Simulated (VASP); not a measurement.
A run of VASP 6.6.1:

Contents of INCAR:

```
PREC = Accurate
ENCUT = 600
EDIFF = 1E-6
ISMEAR = -1
SIGMA = 0.05
LREAL = F
LASPH = T
NELM = 100
ALGO = Fast
ISIF = 3
LWAVE = F
LCHARG = F
GGA = PE
IBRION = 2
NSW = 60
EDIFFG = -0.01
```

KPOINTS

```
Automatic mesh
0
Gamma
  9 9 9
```

POSCAR

```
GaF
1.0
    0.0000000000      2.5769602800      2.5769602800
    2.5769602800      0.0000000000      2.5769602800
    2.5769602800      2.5769602800      0.0000000000
Ga F
1 1
Direct
    0.2500000000      0.2500000000      0.2500000000
    0.0000000000      0.0000000000      0.0000000000
```

Potentials or basis: VASP PAW PBE potentials, release 64 (Ga_d, F).

Launch:

```sh
$ cat potpaw_PBE.64/Ga_d/POTCAR potpaw_PBE.64/F/POTCAR > POTCAR
$ mpirun -np 1 vasp_std > vasp.out
```

Hardware: 1 thread of Intel(R) Xeon(R) 6975P-C (Granite Rapids) (shared host).

Question: Estimate the wall time of this run.

Answer: Wall time 47 s on 1 thread of Intel(R) Xeon(R) 6975P-C (Granite Rapids), with other jobs on the host, peak memory 0.18 GiB. Counts: scf iterations 57, k points 35, ion steps 6.
